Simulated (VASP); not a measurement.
# YbTe2H (P2_1/m) in VASP: single point with r2SCAN

Aim: the single point of YbTe2H with r2SCAN.

Program: VASP 6.6.1. These are calculated values, not measurements. Logs are shortened: lines on timing, memory, paths and dates and some standing lists are left out, and cuts for length are marked.

## Step 1: The crystal as given

Symmetry: P2_1/m, No. 11, monoclinic system. Conventional cell: a = 5.407 Å, b = 4.533 Å, c = 7.433 Å, α = 90.00°, β = 109.30°, γ = 90.00°. Around Te (site symmetry m) lie 1 H at 1.67 Å. Te (site symmetry m) is surrounded by 4 Yb at 2.80 to 2.98 Å. Yb (site symmetry m) has 7 Te at 2.80 to 3.03 Å as nearest neighbours. H (site symmetry m) is surrounded by 1 Te at 1.67 Å.

The cell was built by a generator and needn't be a form met in nature.

## Step 2: Single point, r2SCAN

POSCAR reads:

```
YbTe2H
1.0
    7.4332581500      0.0000000000      0.0000000000
    0.0000000000      4.5334005600      0.0000000000
   -1.7871479400      0.0000000000      5.1032801400
Te Yb H
4 2 2
Direct
    0.5725551025      0.7500000000      0.7654665541
    0.4274448975      0.2500000000      0.2345334459
    0.0862721698      0.7500000000      0.7838110559
    0.9137278302      0.2500000000      0.2161889441
    0.1903031778      0.7500000000      0.3319239912
    0.8096968222      0.2500000000      0.6680760088
    0.5747324368      0.7500000000      1.0747983957
    0.4252675632      0.2500000000     -0.0747983957
```

INCAR.step1 reads:

```
PREC = Accurate ; ENCUT = 520
ISMEAR = -1 ; SIGMA = 0.1
LREAL = False ; LASPH = True
NELM = 100 ; NBANDS = 47
GGA = PE ; ALGO = Normal
EDIFF = 1E-4 ; LWAVE = True
LCHARG = False
```

INCAR.step2 reads:

```
PREC = Accurate ; ENCUT = 520
EDIFF = 1E-6 ; ISMEAR = -1
SIGMA = 0.1 ; LREAL = False
LASPH = True ; NELM = 100
ALGO = Normal ; ISIF = 2
LWAVE = False ; LCHARG = False
METAGGA = R2SCAN ; LMIXTAU = True
NBANDS = 47 ; ISTART = 1
```

KPOINTS reads:

```
regular mesh
0
Gamma
  3 4 4
```

Potentials or basis: VASP PAW PBE potentials, release 64 (Te, Yb, H).

Run with:

```sh
$ cat potpaw_PBE.64/Te/POTCAR potpaw_PBE.64/Yb/POTCAR potpaw_PBE.64/H/POTCAR > POTCAR
$ cp INCAR.step1 INCAR
$ mpirun -np 1 vasp_std > vasp.out
$ cp INCAR.step2 INCAR
$ mpirun -np 1 vasp_std > vasp.out
```

OUTCAR:

```text
PREC = Accurate
   ENCUT = 520
   EDIFF = 1E-6
   ISMEAR = -1
   LREAL = False
   LASPH = True
   NELM = 100
   ISIF = 2
   METAGGA = R2SCAN
   ISTART = 1

 ion  position               nearest neighbor table
   1  0.573  0.750  0.765-   7 1.67   6 3.02   6 3.02   5 3.03   2 3.53   2 3.53   3 3.65   4 3.66
                             4 3.66
   2  0.427  0.250  0.235-   8 1.67   5 3.02   5 3.02   6 3.03   1 3.53   1 3.53   4 3.65   3 3.66
                             3 3.66
   3  0.086  0.750  0.784-   5 2.80   5 2.80   6 2.98   6 2.98   1 3.65   2 3.66   2 3.66
   4  0.914  0.250  0.216-   6 2.80   6 2.80   5 2.98   5 2.98   2 3.65   1 3.66   1 3.66
   5  0.190  0.750  0.332-   3 2.80   3 2.80   4 2.98   4 2.98   2 3.02   2 3.02   1 3.03
   6  0.810  0.250  0.668-   4 2.80   4 2.80   3 2.98   3 2.98   1 3.02   1 3.02   2 3.03
   7  0.575  0.750  0.075-   1 1.67
   8  0.425  0.250  0.925-   2 1.67

  LATTYP: Found a simple monoclinic cell.
 ALAT       =     5.4071587684
 B/A-ratio  =     0.8384071477
 C/A-ratio  =     1.3747068411
 COS(beta)  =    -0.3305151590

  Lattice vectors:

 A1 = (  -1.7871479400,   0.0000000000,   5.1032801400)
 A2 = (   0.0000000000,  -4.5334005600,   0.0000000000)
 A3 = (   7.4332581500,   0.0000000000,   0.0000000000)

Analysis of symmetry for initial positions (statically):
=====================================================================
 Subroutine PRICEL returns:
 Original cell was already a primitive cell.

 Routine SETGRP: Setting up the symmetry group for a
 simple monoclinic supercell.

 Subroutine GETGRP returns: Found  4 space group operations
 (whereof  2 operations were pure point group operations)
 out of a pool of  4 trial point group operations.

The static configuration has the point symmetry S_2 .
 The point group associated with its full space group is C_2h.

Analysis of symmetry for dynamics (positions and initial velocities):
=====================================================================
 Subroutine PRICEL returns:
 Original cell was already a primitive cell.

 Routine SETGRP: Setting up the symmetry group for a
 simple monoclinic supercell.

 Subroutine GETGRP returns: Found  4 space group operations
 (whereof  2 operations were pure point group operations)
 out of a pool of  4 trial point group operations.

The dynamic configuration has the point symmetry S_2 .
 The point group associated with its full space group is C_2h.

 Subroutine INISYM returns: Found  4 space group operations
 (whereof  2 operations are pure point group operations),
 and found     1 'primitive' translations

----------------------------------------------------------------------------------------

                                     Primitive cell

  volume of cell :     171.9700

  direct lattice vectors                    reciprocal lattice vectors
     7.433258150  0.000000000  0.000000000     0.134530509  0.000000000  0.047112037
     0.000000000  4.533400560  0.000000000     0.000000000  0.220584964  0.000000000
    -1.787147940  0.000000000  5.103280140     0.000000000  0.000000000  0.195952402

  length of vectors
     7.433258150  4.533400560  5.407158768     0.142541228  0.220584964  0.195952402

  position of ions in fractional coordinates (direct lattice)
     0.572555102  0.750000000  0.765466554
     0.427444898  0.250000000  0.234533446
     0.086272170  0.750000000  0.783811056
     0.913727830  0.250000000  0.216188944
     0.190303178  0.750000000  0.331923991
     0.809696822  0.250000000  0.668076009
     0.574732437  0.750000000  0.074798396
     0.425267563  0.250000000  0.925201604

  ion indices of the primitive-cell ions
   primitive index   ion index
                 1           1
                 2           2
                 3           3
                 4           4
                 5           5
                 6           6
                 7           7
                 8           8

----------------------------------------------------------------------------------------

 KPOINTS: regular mesh

Automatic generation of k-mesh.
 Grid dimensions read from file:
 generate k-points for:    3    4    4

 Generating k-lattice:

  Cartesian coordinates                     Fractional coordinates (reciprocal lattice)
     0.044843503  0.000000000  0.015704012     0.333333333  0.000000000 -0.000000000
     0.000000000  0.055146241  0.000000000     0.000000000  0.250000000  0.000000000
     0.000000000  0.000000000  0.048988100     0.000000000  0.000000000  0.250000000

  Length of vectors
     0.047513743  0.055146241  0.048988100

  Shift w.r.t. Gamma in fractional coordinates (k-lattice)
     0.000000000  0.000000000  0.000000000

 Subroutine IBZKPT returns following result:
 ===========================================

 Found     21 irreducible k-points:

 Following reciprocal coordinates:
            Coordinates               Weight
  0.000000  0.000000  0.000000      1.000000
  0.333333  0.000000  0.000000      2.000000
  0.000000  0.250000  0.000000      2.000000
  0.333333  0.250000  0.000000      4.000000
  0.000000  0.500000  0.000000      1.000000
  0.333333  0.500000  0.000000      2.000000
[... 13 lines left out ...]
  0.000000  0.500000  0.500000      1.000000
  0.333333  0.500000  0.500000      2.000000
   k-points           NKPTS =     21   k-points in BZ     NKDIM =     21   number of bands    NBANDS=     47
   number of dos      NEDOS =    301   number of ions     NIONS =      8
   total plane-waves  NPLWV =  80640
   dimension x,y,z NGX =    56 NGY =   36 NGZ =   40
   dimension x,y,z NGXF=   112 NGYF=   72 NGZF=   80
   ions per type =               4   2   2
   NGX,Y,Z   is equivalent  to a cutoff of  12.52, 13.20, 12.30 a.u.
   NGXF,Y,Z  is equivalent  to a cutoff of  25.05, 26.40, 24.60 a.u.
 SYSTEM =  unknown system
   PREC   = accura    normal or accurate (medium, high low for compatibility)
   ISTART =      1    job   : 0-new  1-cont  2-samecut
   ICHARG =      0    charge: 1-file 2-atom 10-const
   ISPIN  =      1    spin polarized calculation?
   LNONCOLLINEAR =      F non collinear calculations
   LSORBIT =      F    spin-orbit coupling
   LASPH  =      T    aspherical Exc in radial PAW
   ENCUT  =  520.0 eV  38.22 Ry    6.18 a.u.  13.82  8.43 10.05*2*pi/ulx,y,z
   NELM   =    100;   NELMIN=  2; NELMDL=  0     # of ELM steps
   EDIFF  = 0.1E-05   stopping-criterion for ELM
   LREAL  =      F    real-space projection
   EDIFFG = 0.1E-04   stopping-criterion for IOM
   NSW    =      0    number of steps for IOM
   IBRION =     -1    ionic relax: 0-MD 1-quasi-New 2-CG
   NFREE  =      0    steps in history (QN), initial steepest desc. (CG)
   ISIF   =      2    stress and relaxation
   ISYM   =      2    0-nonsym 1-usesym 2-fastsym
   POTIM  = 0.5000    time-step for ionic-motion
   TEBEG  =    0.0;   TEEND  =   0.0 temperature during run
   PSTRESS=    0.0 pullay stress
   NELECT =      74.0000    total number of electrons
   NUPDOWN=      -1.0000    fix difference up-down
   EMIN   =  10.00;   EMAX   =-10.00  energy-range for DOS
   EFERMI =   0.00;   METHOD = LEGACY
   ISMEAR =    -1;   SIGMA  =   0.10  broadening in eV -4-tet -1-fermi 0-gaus
   EFERMI_NEDOS =   21; number of points for ismear=-14 and -15
   IALGO  =     38    algorithm
   IMIX   =      4    mixing-type and parameters
     AMIX     =   0.40;   BMIX     =  1.00
     AMIX_MAG =   1.60;   BMIX_MAG =  1.00
  volume/ion in A,a.u.               =      21.50       145.06
  Fermi-wavevector in a.u.,A,eV,Ry     =   1.235951  2.335608 20.783909  1.527574
  Thomas-Fermi vector in A             =   2.370579
   LORBIT       =      0    0 simple, 1 ext, 2 COOP (PROOUT), +10 PAW based schemes
   METAGGA = R2SCAN    functional components
   LHFCALC =     F    Hartree Fock is set to
   AEXX    =    0.0000 exact exchange contribution
   IVDW    =     0    specifies the selected vdW correction
   LEPSILON=     F    determine dielectric tensor
   LRPA    =     F    only Hartree local field effects (RPA)
 non-spin polarized calculation
  energy-cutoff  :      520.00
  volume of cell :      171.97
 maximum number of plane-waves:      4652
   NGX = 27   NGY = 17   NGZ = 21

 number of electron      74.0000006 magnetization

 Free energy of the ion-electron system (eV)
  ---------------------------------------------------
  ext. energy  EPLUGINS =         0.00000000
  ---------------------------------------------------
  free energy    TOTEN  =      -184.19798973 eV

  energy without entropy =     -183.93109540  energy(sigma->0) =     -184.06454256

 E-fermi :   5.5333     XC(G=0): -10.6434

 val. band max:        5.5285967589   @ k =   0.3333   0.0000   0.2500
 cond. band min:       5.5371743462   @ k =   0.3333   0.5000   0.2500
 fundamental gap:      0.0085775873
 Fermi energy:         5.5333381300

 k-point     1 :       0.0000    0.0000    0.0000
  band No.  band energies     occupation
      1     -47.4374      2.00000
      2     -47.4358      2.00000
      3     -19.1918      2.00000
      4     -19.1640      2.00000
      5     -19.1619      2.00000
      6     -19.1069      2.00000
[... 39 lines left out ...]
     46      10.7109      0.00000
     47      11.0998      0.00000

 k-point     2 :       0.3333    0.0000    0.0000
  band No.  band energies     occupation
      1     -47.4373      2.00000
      2     -47.4359      2.00000
      3     -19.1936      2.00000
      4     -19.1623      2.00000
      5     -19.1494      2.00000
      6     -19.1152      2.00000
[... 39 lines left out ...]
     46      10.5302      0.00000
     47      10.9141      0.00000

 k-point     3 :       0.0000    0.2500    0.0000
  band No.  band energies     occupation
      1     -47.4370      2.00000
      2     -47.4358      2.00000
      3     -19.1853      2.00000
      4     -19.1661      2.00000
      5     -19.1512      2.00000
      6     -19.1272      2.00000
[... 889 lines left out ...]
     46      10.7498      0.00000
     47      11.7218      0.00000

 k-point    21 :       0.3333    0.5000    0.5000
  band No.  band energies     occupation
      1     -47.4363      2.00000
      2     -47.4363      2.00000
      3     -19.1992      2.00000
      4     -19.1992      2.00000
      5     -19.1297      2.00000
      6     -19.1297      2.00000
[... 39 lines left out ...]
     46      10.4327      0.00000
     47      11.5983      0.00000

------------------------ aborting loop because EDIFF is reached ----------------------------------------

  FORCE on cell =-STRESS in cart. coord.  units (eV):
  Direction    XX          YY          ZZ          XY          YZ          ZX
  --------------------------------------------------------------------------------------
  -------------------------------------------------------------------------------------
  Total       12.8444781      8.8523591     18.7815916      0.0000000      0.0000000     -3.1262266
  in kB      119.6669786     82.4739677    174.9807429      0.0000000      0.0000000    -29.1258305
  external PRESSURE =     125.7072298 kB  Pullay stress =       0.0000000 kB

 VOLUME and BASIS-vectors are now :
 -----------------------------------------------------------------------------
  energy-cutoff  :      520.00
  volume of cell :      171.97
      direct lattice vectors                 reciprocal lattice vectors
     7.433258150  0.000000000  0.000000000     0.134530509  0.000000000  0.047112037
     0.000000000  4.533400560  0.000000000     0.000000000  0.220584964  0.000000000
    -1.787147940  0.000000000  5.103280140     0.000000000  0.000000000  0.195952402

 POSITION                                       TOTAL-FORCE (eV/Angst)
 -----------------------------------------------------------------------------------
      2.88795      3.40005      3.90639         0.003120     -0.000000     -0.019216
      2.75816      1.13335      1.19689        -0.003120     -0.000000      0.019216
     -0.75950      3.40005      4.00001         0.003236      0.000000      0.003866
      6.40561      1.13335      1.10327        -0.003236     -0.000000     -0.003866
      0.82138      3.40005      1.69390         0.014148     -0.000000      0.011607
      4.82473      1.13335      3.40938        -0.014148     -0.000000     -0.011607
      4.13846      3.40005      0.38172        -0.006968     -0.000000      0.015219
      1.50765      1.13335      4.72156         0.006968     -0.000000     -0.015219
 -----------------------------------------------------------------------------------
    total drift:                                0.000000     -0.000000      0.000000

  FREE ENERGIE OF THE ION-ELECTRON SYSTEM (eV)
  ---------------------------------------------------
  free  energy   TOTEN  =      -184.1979897316 eV

  energy  without entropy=     -183.9310953982  energy(sigma->0) =     -184.06454256
```

Run time: 11 min. Hardware: 1 thread of Intel Xeon 6975P-C (Granite Rapids), shared host; peak memory 0.41 GiB.

Results:

```
Free energy            : -184.1980 eV
Pressure               : 12.6 GPa
Largest force          : 0.019 eV/Å
Band gap on the k mesh : none (metal or under the smearing width)
```

Forces in eV/Å, atoms in the order of the input:
```
Te   0.003  0.000 -0.019
Te  -0.003  0.000  0.019
Te   0.003  0.000  0.004
Te  -0.003  0.000 -0.004
Yb   0.014  0.000  0.012
Yb  -0.014  0.000 -0.012
H   -0.007  0.000  0.015
H    0.007  0.000 -0.015
```

Caveat: the PAW data sets were made with another functional, which shifts forces and pressure a little; without U or exact exchange the f levels are misplaced, which can close gaps and shift moments and volumes. Spin polarisation is off, so any magnetic state and its effect on volume and gap are missing.
